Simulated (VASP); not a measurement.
# CrO2: magnetic orders, part 2 of 5

Is CrO2 a ferromagnet or an antiferromagnet at this level? The start is a cell from a database of measured crystal structures.

VASP 6.6.1, plane waves and PAW; the level of theory is named at each step.

Still holding for the runs below: The magnetic state follows from one typed start and may not be the lowest.

So far, largest spin moment in the PAW sphere (μB): step 2 (magnetic order, 6 atoms, start order ferro) 2.37.

**3. Magnetic order, 6 atoms, start order antiferro**

This step: PBE, DFT+U (Cr d 3.5 eV), spin-polarised, from moments of both signs; plane waves and PAW (Cr_pv, O) (VASP 6.6.1).

INCAR

```
SYSTEM = CrO2
PREC = Accurate
ENCUT = 480
EDIFF = 1E-06
NELM = 150
ISMEAR = -1
SIGMA = 0.1
LREAL = .FALSE.
ALGO = Normal
GGA = PE
NBANDS = 33
ISPIN = 2
MAGMOM = 3 -3 0 0 0 0
LDAU = .TRUE.
LDAUTYPE = 2
LDAUL = 2 -1
LDAUU = 3.5 0
LDAUJ = 0 0
LDAUPRINT = 1
LASPH = .TRUE.
LMAXMIX = 4
LORBIT = 11
LWAVE = .FALSE.
LCHARG = .TRUE.
KPAR = 4
AMIX = 0.2
BMIX = 1E-04
AMIX_MAG = 0.8
BMIX_MAG = 1E-04
```

POSCAR

```
CrO2
1.0
    4.4210000000      0.0000000000      0.0000000000
    0.0000000000      4.4210000000      0.0000000000
    0.0000000000      0.0000000000      2.9170000000
Cr O
2 4
Direct
    0.0000000000      0.0000000000      0.0000000000
    0.5000000000      0.5000000000      0.5000000000
    0.3010000000      0.3010000000      0.0000000000
    0.1990000000      0.8010000000      0.5000000000
    0.6990000000      0.6990000000      0.0000000000
    0.8010000000      0.1990000000      0.5000000000
```

KPOINTS

```
Automatic mesh
0
Gamma
8 8 10
0 0 0
```

The projector-augmented-wave data sets are Cr_pv and O (PBE family, release 64).

The run is started by

```sh
$ mpirun -np 4 vasp_std
```

The log of the run:

```text
[... set-up lines as in an earlier step ...]
 entering main loop
       N       E                     dE             d eps       ncg     rms          rms(c)
DAV:   1     0.583027385022E+03    0.58303E+03   -0.25081E+04 11888   0.155E+03
DAV:   2    -0.686117530801E+01   -0.58989E+03   -0.54132E+03 13038   0.475E+02
DAV:   3    -0.577077598303E+02   -0.50847E+02   -0.49703E+02 12402   0.151E+02
DAV:   4    -0.587792904158E+02   -0.10715E+01   -0.10657E+01 14169   0.220E+01
DAV:   5    -0.588106256195E+02   -0.31335E-01   -0.31324E-01 15035   0.340E+00    0.423E+01
DAV:   6    -0.437141956194E+02    0.15096E+02   -0.26534E+01 14342   0.524E+01    0.180E+01
DAV:   7    -0.442305906028E+02   -0.51639E+00   -0.64841E+00 14243   0.204E+01    0.138E+01
DAV:   8    -0.440817072278E+02    0.14888E+00   -0.10544E+00 13179   0.134E+01    0.130E+01
DAV:   9    -0.443898749806E+02   -0.30817E+00   -0.75392E-01 15681   0.141E+01    0.835E+00
DAV:  10    -0.442258094076E+02    0.16407E+00   -0.21552E-01 14957   0.601E+00    0.287E+00
DAV:  11    -0.442189219875E+02    0.68874E-02   -0.18572E-01 14893   0.651E+00    0.171E+00
DAV:  12    -0.442204294322E+02   -0.15074E-02   -0.28502E-02 13177   0.182E+00    0.120E+00
DAV:  13    -0.442239724421E+02   -0.35430E-02   -0.31534E-02 13816   0.123E+00    0.623E-01
DAV:  14    -0.442261939549E+02   -0.22215E-02   -0.25590E-03 13282   0.417E-01    0.324E-01
DAV:  15    -0.442260638720E+02    0.13008E-03   -0.13432E-03 14769   0.459E-01    0.139E-01
DAV:  16    -0.442261465034E+02   -0.82631E-04   -0.80170E-04 12585   0.201E-01    0.112E-01
DAV:  17    -0.442261640265E+02   -0.17523E-04   -0.85890E-05 12137   0.101E-01    0.704E-02
DAV:  18    -0.442262045059E+02   -0.40479E-04   -0.26603E-05 16637   0.749E-02    0.487E-02
DAV:  19    -0.442261961807E+02    0.83251E-05   -0.27851E-05 13864   0.587E-02    0.213E-02
DAV:  20    -0.442261989550E+02   -0.27742E-05   -0.79836E-06 14890   0.373E-02    0.912E-03
DAV:  21    -0.442261994172E+02   -0.46222E-06   -0.30947E-06 10297   0.167E-02
   1 F= -.44226199E+02 E0= -.44216931E+02  d E =-.185363E-01  mag=    -0.0000
```

It took 1.8 min on 4 MPI ranks of AMD EPYC 7R43, shared host; peak memory 1.1 GiB.

Parts of OUTCAR (step 3):

```text
 Found     90 irreducible k-points:

   NELECT =      48.0000    total number of electrons

atom =   1  type =  1  l = 2

 onsite density matrix

spin component  1

  0.6125  0.0000  0.2638  0.0000  0.0000
  0.0000  0.6639  0.0000  0.2818  0.0000
  0.2638  0.0000  0.7540  0.0000  0.0000
  0.0000  0.2818  0.0000  0.6639  0.0000
  0.0000  0.0000  0.0000  0.0000  0.2926

spin component  2

  0.2680  0.0000 -0.1245  0.0000  0.0000
  0.0000  0.2102  0.0000 -0.1168  0.0000
 -0.1245  0.0000  0.1439  0.0000 -0.0000
  0.0000 -0.1168  0.0000  0.2102  0.0000
  0.0000  0.0000 -0.0000  0.0000  0.1643

 occupancies and eigenvectors

  o =  0.0668  v =  0.0000  0.0000  0.0000  0.0000  0.0000 -0.5263  0.0000 -0.8503  0.0000 -0.0000      0.0000  0.0000  0.0000  0.0000  0.0000  0.0000  0.0000  0.0000  0.0000  0.0000
  o =  0.0933  v =  0.0000  0.0000  0.0000  0.0000  0.0000 -0.0000 -0.7071 -0.0000 -0.7071 -0.0000      0.0000  0.0000  0.0000  0.0000  0.0000  0.0000  0.0000  0.0000  0.0000  0.0000
  o =  0.1643  v =  0.0000  0.0000  0.0000  0.0000  0.0000  0.0000  0.0000  0.0000  0.0000 -1.0000      0.0000  0.0000  0.0000  0.0000  0.0000  0.0000  0.0000  0.0000  0.0000  0.0000
  o =  0.2926  v =  0.0000 -0.0000 -0.0000  0.0000  1.0000  0.0000  0.0000  0.0000  0.0000  0.0000      0.0000  0.0000  0.0000  0.0000  0.0000  0.0000  0.0000  0.0000  0.0000  0.0000
  o =  0.3270  v =  0.0000  0.0000  0.0000  0.0000  0.0000 -0.0000 -0.7071  0.0000  0.7071  0.0000      0.0000  0.0000  0.0000  0.0000  0.0000  0.0000  0.0000  0.0000  0.0000  0.0000
  o =  0.3451  v =  0.0000  0.0000  0.0000  0.0000  0.0000 -0.8503  0.0000  0.5263 -0.0000 -0.0000      0.0000  0.0000  0.0000  0.0000  0.0000  0.0000  0.0000  0.0000  0.0000  0.0000
  o =  0.3821  v =  0.0000  0.7071 -0.0000 -0.7071  0.0000  0.0000  0.0000  0.0000  0.0000  0.0000      0.0000  0.0000  0.0000  0.0000  0.0000  0.0000  0.0000  0.0000  0.0000  0.0000
  o =  0.4102  v =  0.7934 -0.0000 -0.6087  0.0000 -0.0000  0.0000  0.0000  0.0000  0.0000  0.0000      0.0000  0.0000  0.0000  0.0000  0.0000  0.0000  0.0000  0.0000  0.0000  0.0000
  o =  0.9457  v = -0.0000  0.7071 -0.0000  0.7071  0.0000  0.0000  0.0000  0.0000  0.0000  0.0000      0.0000  0.0000  0.0000  0.0000  0.0000  0.0000  0.0000  0.0000  0.0000  0.0000
  o =  0.9563  v = -0.6087 -0.0000 -0.7934 -0.0000 -0.0000  0.0000  0.0000  0.0000  0.0000  0.0000      0.0000  0.0000  0.0000  0.0000  0.0000  0.0000  0.0000  0.0000  0.0000  0.0000

atom =   2  type =  1  l = 2

 onsite density matrix

spin component  1

  0.2680  0.0000  0.1245  0.0000  0.0000
  0.0000  0.2102  0.0000  0.1168  0.0000
  0.1245  0.0000  0.1439  0.0000  0.0000
  0.0000  0.1168  0.0000  0.2102  0.0000
  0.0000  0.0000  0.0000  0.0000  0.1643

spin component  2

  0.6125  0.0000 -0.2638  0.0000  0.0000
  0.0000  0.6639  0.0000 -0.2818  0.0000
 -0.2638  0.0000  0.7540  0.0000 -0.0000
  0.0000 -0.2818  0.0000  0.6639  0.0000
  0.0000  0.0000 -0.0000  0.0000  0.2926

 occupancies and eigenvectors

  o =  0.0668  v = -0.5263  0.0000  0.8503 -0.0000 -0.0000  0.0000  0.0000  0.0000  0.0000  0.0000      0.0000  0.0000  0.0000  0.0000  0.0000  0.0000  0.0000  0.0000  0.0000  0.0000
  o =  0.0933  v =  0.0000  0.7071 -0.0000 -0.7071 -0.0000  0.0000  0.0000  0.0000  0.0000  0.0000      0.0000  0.0000  0.0000  0.0000  0.0000  0.0000  0.0000  0.0000  0.0000  0.0000
  o =  0.1643  v =  0.0000  0.0000 -0.0000 -0.0000 -1.0000  0.0000  0.0000  0.0000  0.0000  0.0000      0.0000  0.0000  0.0000  0.0000  0.0000  0.0000  0.0000  0.0000  0.0000  0.0000
  o =  0.2926  v =  0.0000  0.0000  0.0000  0.0000  0.0000  0.0000 -0.0000  0.0000  0.0000  1.0000      0.0000  0.0000  0.0000  0.0000  0.0000  0.0000  0.0000  0.0000  0.0000  0.0000
  o =  0.3270  v =  0.0000  0.7071  0.0000  0.7071  0.0000  0.0000  0.0000  0.0000  0.0000  0.0000      0.0000  0.0000  0.0000  0.0000  0.0000  0.0000  0.0000  0.0000  0.0000  0.0000
  o =  0.3451  v = -0.8503  0.0000 -0.5263  0.0000 -0.0000  0.0000  0.0000  0.0000  0.0000  0.0000      0.0000  0.0000  0.0000  0.0000  0.0000  0.0000  0.0000  0.0000  0.0000  0.0000
  o =  0.3821  v =  0.0000  0.0000  0.0000  0.0000  0.0000  0.0000 -0.7071  0.0000 -0.7071 -0.0000      0.0000  0.0000  0.0000  0.0000  0.0000  0.0000  0.0000  0.0000  0.0000  0.0000
  o =  0.4102  v =  0.0000  0.0000  0.0000  0.0000  0.0000 -0.7934 -0.0000 -0.6087  0.0000  0.0000      0.0000  0.0000  0.0000  0.0000  0.0000  0.0000  0.0000  0.0000  0.0000  0.0000
  o =  0.9457  v =  0.0000  0.0000  0.0000  0.0000  0.0000  0.0000  0.7071  0.0000 -0.7071  0.0000      0.0000  0.0000  0.0000  0.0000  0.0000  0.0000  0.0000  0.0000  0.0000  0.0000
  o =  0.9563  v =  0.0000  0.0000  0.0000  0.0000  0.0000 -0.6087  0.0000  0.7934  0.0000 -0.0000      0.0000  0.0000  0.0000  0.0000  0.0000  0.0000  0.0000  0.0000  0.0000  0.0000

 E-fermi :   5.3991

 spin component 1
 k-point     1 :       0.0000    0.0000    0.0000
  band No.  band energies     occupation
    ...
     20       3.0824      1.00000
     21       4.1503      1.00000
     22       4.5338      0.99983
     23       4.5669      0.99976
     24       5.0705      0.96392
     25       5.6884      0.05249
     26       6.9933      0.00000
     27       7.7327      0.00000
     28       8.0926      0.00000
     29       8.4397      0.00000
    ...

 k-point     2 :       0.1250    0.0000    0.0000
  band No.  band energies     occupation
    ...
     20       3.1162      1.00000
     21       4.1692      1.00000
     22       4.2180      0.99999
     23       4.4003      0.99995
     24       5.0059      0.98076
     25       5.8425      0.01172
     26       7.2602      0.00000
     27       7.8409      0.00000
     28       8.1375      0.00000
     29       8.3906      0.00000
    ...

 k-point     3 :       0.2500    0.0000    0.0000
  band No.  band energies     occupation
    ...
     20       3.1261      1.00000
     21       3.6290      1.00000
     22       4.1600      1.00000
     23       4.2437      0.99999
     24       4.8024      0.99744
     25       6.1083      0.00083
     26       7.7797      0.00000
     27       8.1288      0.00000
     28       8.2163      0.00000
     29       8.3623      0.00000
    ...

 k-point     4 :       0.3750    0.0000    0.0000
  band No.  band energies     occupation
    ...
     20       3.0835      1.00000
     21       3.4600      1.00000
     22       4.0935      1.00000
     23       4.3446      0.99997
     24       4.5160      0.99985
     25       6.3290      0.00009
     26       8.0392      0.00000
     27       8.1123      0.00000
     28       8.5129      0.00000
     29       8.8063      0.00000
    ...

  Total        2.6981900      2.6981900      4.6414233     -0.0000000      0.0000000      0.0000000
  in kB       75.8238199     75.8238199    130.4320431     -0.0000000      0.0000000      0.0000000
  external PRESSURE =      94.0265609 kB  Pullay stress =       0.0000000 kB

 POSITION                                       TOTAL-FORCE (eV/Angst)
 -----------------------------------------------------------------------------------
      0.00000      0.00000      0.00000         0.000000     -0.000000      0.000000
      2.21050      2.21050      1.45850         0.000000     -0.000000      0.000000
      1.33072      1.33072      0.00000        -0.210051     -0.210051     -0.000000
      0.87978      3.54122      1.45850         0.210051     -0.210051     -0.000000
      3.09028      3.09028      0.00000         0.210051      0.210051      0.000000
      3.54122      0.87978      1.45850        -0.210051      0.210051      0.000000
 -----------------------------------------------------------------------------------
    total drift:                                0.000000     -0.000000     -0.000000

  FREE ENERGIE OF THE ION-ELECTRON SYSTEM (eV)
  ---------------------------------------------------
  free  energy   TOTEN  =       -44.2261994172 eV

  energy  without entropy=      -44.2076630835  energy(sigma->0) =      -44.21693125

 total charge
# of ion       s       p       d       tot
------------------------------------------
    1        0.380   6.477   3.947  10.804
    2        0.380   6.477   3.947  10.804
    3        1.575   3.488   0.000   5.063
    4        1.575   3.488   0.000   5.063
    5        1.575   3.488   0.000   5.063
    6        1.575   3.488   0.000   5.063
--------------------------------------------------
tot          7.058  26.907   7.894  41.859

 magnetization (x)
# of ion       s       p       d       tot
------------------------------------------
    1        0.015   0.019   1.988   2.022
    2       -0.015  -0.019  -1.988  -2.022
    3        0.000  -0.016   0.000  -0.016
    4       -0.000   0.016   0.000   0.016
    5        0.000  -0.016   0.000  -0.016
    6       -0.000   0.016   0.000   0.016
--------------------------------------------------
tot          0.000   0.000   0.000   0.000

[... 9 parts as in an earlier step ...]

[... 5 further parts left out ...]
```

Numbers from this step:

```
free energy (TOTEN)     : -44.23 eV
energy at zero smearing : -44.22 eV
Fermi energy            : 5.399 eV
```

Spin moment in the PAW sphere by atom:

```
atom  spin moment in the PAW sphere (μB)
 Cr1                                2.02
 Cr2                               -2.02
  O3                               -0.02
  O4                                0.02
  O5                               -0.02
  O6                                0.02
```

Force by atom:

```
atom  x (eV/Å)  y (eV/Å)  z (eV/Å)   size
 Cr1     0.000     0.000     0.000  0.000
 Cr2     0.000     0.000     0.000  0.000
  O3    -0.210    -0.210     0.000  0.297
  O4     0.210    -0.210     0.000  0.297
  O5     0.210     0.210     0.000  0.297
  O6    -0.210     0.210     0.000  0.297
```

Spin density in the ab plane at fractional z = 0.000, with atoms of Cr and O within 0.2 Å of it.

Ten even steps from '_' (-0.1 e/Å³) to '@' (2.5 e/Å³), each cell a mean:
```
##**::__________________..==
----..____________________..
____________________________
____________________________
____________________________
____________________________
____________________________
____________________________
____________________________
____________________________
____________________________
..______________________..::
++::____________________--**
@@++..__________________--##
```
Columns run along a (4.4 Å), rows up along b (4.4 Å). Atoms in or near the plane, at fractional coordinates: Cr at (0.00, 0.00), O at (0.30, 0.30), O at (0.70, 0.70).

Valence density in the ab plane at fractional z = 0.000, with atoms of Cr and O within 0.2 Å of it. It is the smooth field of the valence electrons, not physical close to the nuclei.

Ten even steps from '0' (0 e/Å³) to '9' (11 e/Å³), each cell a mean:
```
85100000000026
32000000000012
00000000123100
00000000256300
00000000255200
00000000122100
00000000000000
00011100000000
00034310000000
00146410000000
00134310000000
11011000000001
63100000000025
96100000000038
```
Columns run along a (4.4 Å), rows up along b (4.4 Å). Atoms in or near the plane, at fractional coordinates: Cr at (0.00, 0.00), O at (0.30, 0.30), O at (0.70, 0.70).

The largest moment at the end is 2.02 μB, and the moments of the cell sum to 0.00 μB.

**4. Magnetic order, 12 atoms, start order antiferro q=(0,1/2,0)**

System of this step: CrO2. Symmetry: P4_2/mnm, No. 136, tetragonal system. Conventional cell: a = 4.421 Å, b = 4.421 Å, c = 2.917 Å, α = 90.00°, β = 90.00°, γ = 90.00°. Nearest to Cr lie 6 O at 1.88 to 1.92 Å. Nearest to O lie 3 Cr at 1.88 to 1.92 Å. Farther neighbours and most contacts between anions are not listed.

INCAR, as its differences from that of step 3:

```diff
@@ -10,5 +10,5 @@
 GGA = PE
-NBANDS = 33
+NBANDS = 64
 ISPIN = 2
-MAGMOM = 3 -3 0 0 0 0
+MAGMOM = 3 -3 3 -3 0 0 0 0 0 0 0 0
 LDAU = .TRUE.
@@ -23,3 +23,3 @@
 LWAVE = .FALSE.
-LCHARG = .TRUE.
+LCHARG = .FALSE.
 KPAR = 4
```

POSCAR

```
CrO2
1.0
    4.4210000000      0.0000000000      0.0000000000
    0.0000000000      8.8420000000      0.0000000000
    0.0000000000      0.0000000000      2.9170000000
Cr O
4 8
Direct
    0.0000000000      0.0000000000      0.0000000000
    0.0000000000      0.5000000000      0.0000000000
    0.5000000000      0.2500000000      0.5000000000
    0.5000000000      0.7500000000      0.5000000000
    0.3010000000      0.1505000000      0.0000000000
    0.3010000000      0.6505000000      0.0000000000
    0.1990000000      0.4005000000      0.5000000000
    0.1990000000      0.9005000000      0.5000000000
    0.6990000000      0.3495000000      0.0000000000
    0.6990000000      0.8495000000      0.0000000000
    0.8010000000      0.0995000000      0.5000000000
    0.8010000000      0.5995000000      0.5000000000
```

KPOINTS

```
Automatic mesh
0
Gamma
8 4 10
0 0 0
```

The run is started by

```sh
$ mpirun -np 4 vasp_std
```

The log of the run:

```text
[banner, memory and clock lines left out]
running    4 mpi-ranks, on    1 nodes
[...]
LDA part: xc-table for (Slater+PW92), standard interpolation
 POSCAR, INCAR and KPOINTS ok, starting setup
[...]
entering main loop
       N       E                     dE             d eps       ncg     rms          rms(c)
DAV:   1     0.130168050211E+04    0.13017E+04   -0.49068E+04 23080   0.161E+03
DAV:   2     0.335485518179E+02   -0.12681E+04   -0.11585E+04 24504   0.510E+02
DAV:   3    -0.113460136464E+03   -0.14701E+03   -0.14152E+03 26056   0.184E+02
DAV:   4    -0.117930803004E+03   -0.44707E+01   -0.44204E+01 25712   0.313E+01
[...]
DAV:  24    -0.887697666562E+02   -0.28215E-05   -0.28802E-05 27496   0.270E-02    0.160E-02
DAV:  25    -0.887697684428E+02   -0.17866E-05   -0.17730E-06 19232   0.105E-02    0.747E-03
DAV:  26    -0.887697687254E+02   -0.28260E-06   -0.87454E-07 12632   0.627E-03
   1 F= -.88769769E+02 E0= -.88751561E+02  d E =-.364152E-01  mag=    -0.0000
```

The job ended after 9.4 min (4 MPI ranks; peak memory 3.1 GiB).

OUTCAR, selected parts (step 4):

```text
  Total        5.6951884      5.9581756      8.9269777      0.0000000      0.0000000      0.0000000
  in kB       80.0223357     83.7175332    125.4317774      0.0000000      0.0000000      0.0000000
  external PRESSURE =      96.3905488 kB  Pullay stress =       0.0000000 kB

 POSITION                                       TOTAL-FORCE (eV/Angst)
 -----------------------------------------------------------------------------------
      0.00000      0.00000      0.00000         0.071012      0.202899     -0.000000
      0.00000      4.42100      0.00000         0.071012      0.202899     -0.000000
      2.21050      2.21050      1.45850         0.071012     -0.202899     -0.000000
      2.21050      6.63150      1.45850         0.071012     -0.202899     -0.000000
      1.33072      1.33072      0.00000        -0.152821     -0.101986     -0.000000
      1.33072      5.75172      0.00000        -0.152821     -0.101986     -0.000000
      0.87978      3.54122      1.45850         0.081809     -0.127936      0.000000
      0.87978      7.96222      1.45850         0.081809     -0.127936      0.000000
      3.09028      3.09028      0.00000         0.081809      0.127936      0.000000
      3.09028      7.51128      0.00000         0.081809      0.127936      0.000000
      3.54122      0.87978      1.45850        -0.152821      0.101986     -0.000000
      3.54122      5.30078      1.45850        -0.152821      0.101986     -0.000000
 -----------------------------------------------------------------------------------
    total drift:                                0.000187     -0.000000     -0.000000

  FREE ENERGIE OF THE ION-ELECTRON SYSTEM (eV)
  ---------------------------------------------------
  free  energy   TOTEN  =       -88.7697687254 eV

  energy  without entropy=      -88.7333535103  energy(sigma->0) =      -88.75156112

 magnetization (x)
# of ion       s       p       d       tot
------------------------------------------
    1        0.021   0.027   2.147   2.196
    2       -0.021  -0.027  -2.147  -2.196
    3        0.021   0.027   2.147   2.196
    4       -0.021  -0.027  -2.147  -2.196
    5       -0.005  -0.159   0.000  -0.165
    6        0.005   0.159   0.000   0.165
    7        0.000  -0.004   0.000  -0.003
    8       -0.000   0.004   0.000   0.003
    9       -0.000   0.004   0.000   0.003
   10        0.000  -0.004   0.000  -0.003
   11       -0.005  -0.159   0.000  -0.165
   12        0.005   0.159   0.000   0.165
--------------------------------------------------
tot          0.000   0.000   0.000   0.000

[... 3 further parts left out ...]
[key lines of the parts left out:]
E-fermi :   5.2217
```

The gap is read on the k-mesh alone, so it is an upper bound where the band edges lie off the mesh.

The largest moment at the end is 2.20 μB, and the moments of the cell sum to 0.00 μB.

(Continued in part 3 of 5.)

[Lines on the potential files, build, host, timing and source positions are cut from VASP's logs without a mark.]

[Logs are printed without paths, hosts, clocks, repeated set-up lines and the standing remarks that a program may print on its own settings, such as how far it seeks lower states.]

[Hosts, paths, dates, database ids (printed as entryN), source tags and the programs' standing remarks are cut or masked in the printed files.]

[Runs that stopped without an error message from VASP are left out.]

[In band tables of VASP the shares of atoms and orbitals are scaled to a sum of 1 inside the atoms' spheres.]
